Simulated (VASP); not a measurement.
Data:

```
ZrGe2
1.0
    0.00000     3.19061     3.19061
    3.19061     0.00000     3.19061
    3.19061     3.19061     0.00000
Zr Ge
1 2
Direct
  0.00000   0.00000   0.00000
  0.25000   0.25000   0.25000
  0.75000   0.75000   0.75000
```

The numbers are results of PBEsol GGA, VASP's PBE PAW potentials (set 64) (plane waves; VASP), not measurements. Run with 400 eV cut-off, 9×9×9 Γ-centred mesh, tetrahedra with Blöchl corrections, potentials Zr_sv Ge_d.

Tabulate the total density of states (states/eV per cell) against energy (eV; zero at the valence-band maximum or, without a gap, the Fermi level).

```
E (eV) | DOS (states/eV)
   -10.00 | #### 0.56
    -9.68 | ##### 0.72
    -9.27 | ######### 1.14
    -8.96 | ########## 1.29
    -8.64 | ############ 1.60
    -8.23 | ####################### 2.98
    -7.92 | ############## 1.81
    -7.60 | ####### 0.85
    -7.29 | #### 0.55
    -6.88 | ## 0.29
    -6.56 | # 0.19
    -6.25 | # 0.11
    -5.83 |  0.06
    -5.52 |  0.02
    -5.21 |  0.00
    -4.79 | ### 0.34
    -4.48 | #### 0.55
    -4.17 | ####### 0.95
    -3.75 | ########## 1.24
    -3.44 | #################### 2.55
    -3.13 | ###################### 2.82
    -2.82 | ######################### 3.30
    -2.40 | ############# 1.64
    -2.09 | ################ 2.07
    -1.78 | ########### 1.46
    -1.36 | ###### 0.85
    -1.05 | ######### 1.18
    -0.74 | ############## 1.77
    -0.32 | ############### 1.94
    -0.01 | ################### 2.55
     0.30 | ############################## 3.92
     0.72 | ################## 2.39
     1.03 | ######################### 3.33
     1.34 | ############################ 3.66
     1.65 | ##################### 2.80
     2.07 | ############## 1.77
     2.38 | ############ 1.60
     2.69 | ######### 1.21
     3.11 | ###### 0.82
     3.42 | ### 0.36
```
Within 2 eV below the Fermi level the largest weight inside VASP's projection spheres is Zr d, then Ge p.

The structure was generated: ZrGe2 was put into the fluorite type (Fm-3m), which need not be its known phase. It was relaxed first, which changed the volume by -11 %.
